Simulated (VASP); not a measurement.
These are PBE GGA with D3 dispersion (Becke-Johnson damping), VASP's PBE PAW potentials (set 64) (plane waves; VASP) values and carry that method's errors.

Input for VASP

INCAR:
```
SYSTEM = SnS2, 1 layers
PREC = Normal
ENCUT = 400
EDIFF = 1E-5
NELM = 100
ALGO = Normal
LREAL = .FALSE.
LASPH = .TRUE.
ISMEAR = 0
SIGMA = 0.05
GGA = PE
IVDW = 12
LMAXMIX = 4
LWAVE = .TRUE.
LCHARG = .FALSE.
NELMIN = 4
SYMPREC = 1E-4
IBRION = 2
ISIF = 4
NSW = 60
EDIFFG = -0.03
```

### KPOINTS
```
Automatic mesh
0
Gamma
12 12 1
0 0 0
```

POSCAR:
```
SnS2, 1 layers
1.0
  3.6500000000   0.0000000000   0.0000000000
 -1.8250000000   3.1609930000   0.0000000000
  0.0000000000   0.0000000000  18.9500000000
S Sn
2 1
Cartesian
  1.8250018250   1.0536632797   8.0000078000
 -0.0000018250   2.1073297203  10.9499922000
  0.0000000000   0.0000000000   9.4750000000
```

POTCAR, in this order: S Sn (PBE.64 set). Program: vasp_std.

The run wrote:

OUTCAR:
```
 ion  position               nearest neighbor table
   1  0.667  0.333  0.422-   3 2.57   3 2.57   3 2.57
   2  0.333  0.667  0.578-   3 2.57   3 2.57   3 2.57
   3  0.000  0.000  0.500-   1 2.57   2 2.57   1 2.57   2 2.57   1 2.57   2 2.57
  LATTYP: Found a hexagonal cell.
 ALAT       =     3.6500000000
 C/A-ratio  =     5.1917808219
 Subroutine PRICEL returns:
 Original cell was already a primitive cell.
 Subroutine GETGRP returns: Found 12 space group operations
The static configuration has the point symmetry D_3d.
The dynamic configuration has the point symmetry D_3d.
 Subroutine INISYM returns: Found 12 space group operations
 Subroutine IBZKPT returns following result:
 Found     19 irreducible k-points:

 Following reciprocal coordinates:
            Coordinates               Weight
  0.000000  0.000000  0.000000      1.000000
  0.083333  0.000000  0.000000      6.000000
  0.166667  0.000000  0.000000      6.000000
  0.250000  0.000000  0.000000      6.000000
  0.333333  0.000000  0.000000      6.000000
  0.416667  0.000000  0.000000      6.000000
  0.500000  0.000000  0.000000      3.000000
...
```

OSZICAR:
```
       N       E                     dE             d eps       ncg     rms          rms(c)
DAV:   1     0.109518718767E+03    0.10952E+03   -0.44852E+03   456   0.774E+02
DAV:   2    -0.324157483140E+00   -0.10984E+03   -0.10353E+03   828   0.153E+02
DAV:   3    -0.133944001162E+02   -0.13070E+02   -0.12915E+02   560   0.671E+01
DAV:   4    -0.138005245738E+02   -0.40612E+00   -0.40404E+00   620   0.139E+01
DAV:   5    -0.138136078007E+02   -0.13083E-01   -0.13069E-01   600   0.245E+00    0.842E+00
DAV:   6    -0.133038271001E+02    0.50978E+00   -0.75434E-01   548   0.530E+00    0.580E+00
DAV:   7    -0.132469901851E+02    0.56837E-01   -0.41747E-01   580   0.380E+00    0.104E+00
DAV:   8    -0.132336839321E+02    0.13306E-01   -0.51331E-02   564   0.154E+00    0.624E-01
DAV:   9    -0.132339771251E+02   -0.29319E-03   -0.41743E-03   592   0.483E-01    0.150E-01
DAV:  10    -0.132339137978E+02    0.63327E-04   -0.36294E-04   592   0.149E-01    0.155E-01
DAV:  11    -0.132339846051E+02   -0.70807E-04   -0.12495E-04   584   0.855E-02    0.352E-02
DAV:  12    -0.132339970227E+02   -0.12418E-04   -0.47892E-06   440   0.179E-02    0.126E-02
DAV:  13    -0.132340468155E+02   -0.49793E-04   -0.12280E-05   476   0.260E-02    0.169E-02
DAV:  14    -0.132340529125E+02   -0.60970E-05   -0.22748E-06   400   0.119E-02
   1 F= -.13938277E+02 E0= -.13938277E+02  d E =-.139383E+02
       N       E                     dE             d eps       ncg     rms          rms(c)
DAV:   1    -0.132358791052E+02   -0.18323E-02   -0.98013E-02   456   0.197E+00    0.228E-01
DAV:   2    -0.132362228169E+02   -0.34371E-03   -0.52473E-03   592   0.514E-01    0.482E-02
DAV:   3    -0.132362003711E+02    0.22446E-04   -0.10740E-04   564   0.901E-02    0.351E-02
DAV:   4    -0.132361851482E+02    0.15223E-04   -0.30847E-05   552   0.413E-02    0.922E-03
DAV:   5    -0.132361860480E+02   -0.89981E-06   -0.59996E-06   332   0.186E-02
   2 F= -.13939731E+02 E0= -.13939731E+02  d E =-.145415E-02
       N       E                     dE             d eps       ncg     rms          rms(c)
DAV:   1    -0.132367005471E+02   -0.51540E-03   -0.33045E-02   456   0.115E+00    0.132E-01
DAV:   2    -0.132368153758E+02   -0.11483E-03   -0.17868E-03   592   0.300E-01    0.293E-02
DAV:   3    -0.132368070890E+02    0.82868E-05   -0.36284E-05   552   0.522E-02    0.214E-02
DAV:   4    -0.132368009960E+02    0.60930E-05   -0.99382E-06   332   0.250E-02
   3 F= -.13939950E+02 E0= -.13939950E+02  d E =-.167303E-02
       N       E                     dE             d eps       ncg     rms          rms(c)
DAV:   1    -0.132387778590E+02   -0.19708E-02   -0.30087E-02   460   0.105E+00    0.120E-01
DAV:   2    -0.132386920305E+02    0.85829E-04   -0.15006E-03   492   0.319E-01    0.454E-02
DAV:   3    -0.132386011477E+02    0.90883E-04   -0.77190E-05   580   0.707E-02    0.298E-02
DAV:   4    -0.132385352724E+02    0.65875E-04   -0.87200E-05   572   0.588E-02    0.866E-03
DAV:   5    -0.132385315610E+02    0.37114E-05   -0.78751E-06   436   0.230E-02
   4 F= -.13940306E+02 E0= -.13940306E+02  d E =-.355735E-03
       N       E                     dE             d eps       ncg     rms          rms(c)
DAV:   1    -0.132451696932E+02   -0.66344E-02   -0.26880E-01   456   0.312E+00    0.355E-01
DAV:   2    -0.132440266400E+02    0.11431E-02   -0.13466E-02   488   0.955E-01    0.138E-01
DAV:   3    -0.132431028642E+02    0.92378E-03   -0.72262E-04   584   0.212E-01    0.932E-02
DAV:   4    -0.132426270778E+02    0.47579E-03   -0.78756E-04   580   0.180E-01    0.281E-02
DAV:   5    -0.132426545722E+02   -0.27494E-04   -0.97164E-05   564   0.733E-02    0.238E-02
DAV:   6    -0.132427082351E+02   -0.53663E-04   -0.15844E-05   448   0.253E-02    0.999E-03
DAV:   7    -0.132428316089E+02   -0.12337E-03   -0.28281E-05   532   0.274E-02    0.923E-03
DAV:   8    -0.132429083844E+02   -0.76776E-04   -0.11525E-05   492   0.167E-02    0.318E-03
DAV:   9    -0.132429724011E+02   -0.64017E-04   -0.17671E-05   544   0.174E-02    0.293E-03
DAV:  10    -0.132429841107E+02   -0.11710E-04   -0.16670E-06   428   0.771E-03    0.901E-04
DAV:  11    -0.132429890085E+02   -0.48978E-05   -0.15961E-06   408   0.476E-03
   5 F= -.13940644E+02 E0= -.13940644E+02  d E =-.694370E-03
```

**OUTCAR**
```
------------------------ aborting loop because EDIFF is reached ----------------------------------------
 Edisp (eV)   -0.69766
  FORCE on cell =-STRESS in cart. coord.  units (eV):
  Direction    XX          YY          ZZ          XY          YZ          ZX
  --------------------------------------------------------------------------------------
  Total      -0.06319    -0.06319    -0.00293     0.00000    -0.00000     0.00000
  in kB      -0.46302    -0.46302    -0.02144     0.00000    -0.00000     0.00000
  external pressure =       -0.32 kB  Pullay stress =        0.00 kB
  volume of cell :      218.64
      direct lattice vectors                 reciprocal lattice vectors
     3.663083363 -0.000000000 -0.000000000     0.272994060  0.157613180 -0.000000000
    -1.831541681  3.172323542 -0.000000000     0.000000000  0.315226359 -0.000000000
     0.000000000  0.000000000 18.814874960     0.000000000  0.000000000  0.053149436
  FREE ENERGIE OF THE ION-ELECTRON SYSTEM (eV)
  ---------------------------------------------------
  free  energy   TOTEN  =       -13.9406444032 eV

  energy  without entropy=      -13.9406444032  energy(sigma->0) =      -13.94064440

 reached required accuracy - stopping structural energy minimisation
```
(Selected blocks of OUTCAR.)

CONTCAR:
```
SnS2, 1 layers
   1.00000000000000
     3.6630833627651969   -0.0000000000000000   -0.0000000000000000
    -1.8315416813825984    3.1723235421983200   -0.0000000000000000
     0.0000000000000000    0.0000000000000002   18.8148749600833511
  S               Sn
     2     1
Direct
     0.6666669999999968    0.3333330000000032    0.4211768530199876
     0.3333330000000032    0.6666669999999968    0.5788231469800125
     0.0000000000000000    1.0000000000000000    0.5000000000000000
```

The cell is a sheet with vacuum, built from SnS2 (1T layered). ISIF = 4 holds the cell's volume fixed, so c shrinks from 18.95 to 18.81 Å only to make up for the sheet's widening in the plane: the vacuum height has no physical meaning. The small in-plane stress left at the end shows that the in-plane lattice constant is only nearly relaxed.
